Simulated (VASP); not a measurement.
# KI: convergence, excitations by TDDFT

KI, molecule in box, 2 atoms in the cell. HF, TDDFT by the Casida equation; PAW potentials K_sv, I (PBE set). VASP 6.6.1.

Wanted: first excitation within 0.05 eV.

Kernel: hybrid exchange.

POSCAR of the starting run:
```
KI
1.0
   12.0000000000      0.0000000000      0.0000000000
    0.0000000000     12.0000000000      0.0000000000
    0.0000000000      0.0000000000     12.0000000000
K I
1 1
Direct
    0.5000000000      0.5000000000      0.3730065046
    0.5000000000      0.5000000000      0.6269934954
```

The series start from Conduction bands in the pairs: 36; Valence bands in the pairs: 8; Vacuum around the molecule (Å): 9; Plane-wave cutoff (eV): 260. Each series keeps the choices made before it, and each single choice may use up half of a tolerance. Times cover all steps of a run.

## Conduction bands in the pairs

| Conduction bands in the pairs | First excitation (eV) | Time (s) |
|---|---|---|
| 4 | 4.420 | 62 |
| 12 | 4.300 | 62 |
| 24 | 4.265 | 62 |
| 36 | 4.247 | 63 |
| 60 | 4.231 | 79 |
| 100 (reference) | 4.215 | 105 |

Chosen: 60, the loosest value from which every tighter one stays within half of the tolerance.

## Valence bands in the pairs

| Valence bands in the pairs | First excitation (eV) | Time (s) |
|---|---|---|
| 1 | 4.236 | 78 |
| 3 | 4.235 | 79 |
| 6 | 4.231 | 79 |
| 8 (reference) | 4.231 | 79 |

Chosen: 1.

## Vacuum around the molecule (Å)

| Vacuum around the molecule (Å) | First excitation (eV) | Time (s) |
|---|---|---|
| 6 | 4.085 | 26 |
| 9 | 4.236 | 78 |
| 12 (reference) | 4.497 | 175 |

Chosen: 12; the next looser run is off by more than half of the tolerance, so convergence isn't shown beyond this value.

## Plane-wave cutoff (eV)

| Plane-wave cutoff (eV) | First excitation (eV) | Time (s) |
|---|---|---|
| 190 | 4.501 | 121 |
| 230 | 4.497 | 166 |
| 260 | 4.497 | 175 |
| 320 (reference) | 4.496 | 267 |

Chosen: 190.

## All choices together

| Input | First excitation (eV) | Time (s) |
|---|---|---|
| one pair of orbitals (naive) | 4.742 | 62 |
| chosen settings | 4.501 | 121 |
| reference settings throughout | 4.457 | 379 |

The chosen settings stay within the tolerance of the reference run, but the reference itself isn't shown to be converged in: Vacuum around the molecule (Å).

## The input

INCAR.step1:
```
SYSTEM = KI
EDIFF    = 1E-5           ! SCF threshold, eV
ENCUT    = 190            ! plane-wave cutoff, eV
ISMEAR   = 0              ! smearing method
LASPH    = .TRUE.         ! aspherical terms in the spheres
LCHARG   = .FALSE.        ! write CHGCAR
LWAVE    = .TRUE.         ! write WAVECAR
NBANDS   = 72             ! bands
PREC     = Accurate       ! precision mode
SIGMA    = 0.02           ! smearing width, eV
```

INCAR.step2, as INCAR.step1 but for:
```
- EDIFF = 1E-5
+ AEXX = 1.0
+ AGGAC = 0.0
+ ALDAC = 0.0
+ ALGO = Normal
+ CSHIFT = 0.1
+ EDIFF = 1E-7
+ GGA = PE
+ HFRCUT = -1
+ ISTART = 1
+ LHFCALC = .TRUE.
+ LOPTICS = .TRUE.
+ NEDOS = 2000
+ PRECFOCK = Fast
```

INCAR.step3, as INCAR.step2 but for:
```
- ALGO = Normal
- CSHIFT = 0.1
- LOPTICS = .TRUE.
- LWAVE = .TRUE.
- NEDOS = 2000
+ ALGO = TDHF
+ ANTIRES = 0
+ CSHIFT = 0.15
+ ENCUTGW = 150
+ IBSE = 2
+ LADDER = .TRUE.
+ LFXC = .FALSE.
+ LHARTREE = .TRUE.
+ LWAVE = .FALSE.
+ NBANDSO = 1
+ NBANDSV = 60
+ NBSEEIG = 6
+ NOMEGA = 1000
+ OMEGAMAX = 25
```

KPOINTS:
```
k-points
0
Gamma
  1 1 1
```

POSCAR:
```
KI
1.0
   15.0000000000      0.0000000000      0.0000000000
    0.0000000000     15.0000000000      0.0000000000
    0.0000000000      0.0000000000     15.0000000000
K I
1 1
Direct
    0.5000000000      0.5000000000      0.3984052037
    0.5000000000      0.5000000000      0.6015947963
```

Commands (each step's output is kept before the next begins):
```
cat potpaw_PBE.64/K_sv/POTCAR potpaw_PBE.64/I/POTCAR > POTCAR
cp INCAR.step1 INCAR
mpirun -np 4 vasp_gam > vasp.out
cp INCAR.step2 INCAR
mpirun -np 4 vasp_gam > vasp.out
cp INCAR.step3 INCAR
mpirun -np 4 vasp_gam > vasp.out
```

Limits: Spin-orbit coupling is left out, which can matter with atoms this heavy.

The chosen input took VASP 6.6.1 121 s on 4 cores (Intel Xeon Platinum 8375C @ 2.90GHz (Ice Lake)), a shared host.
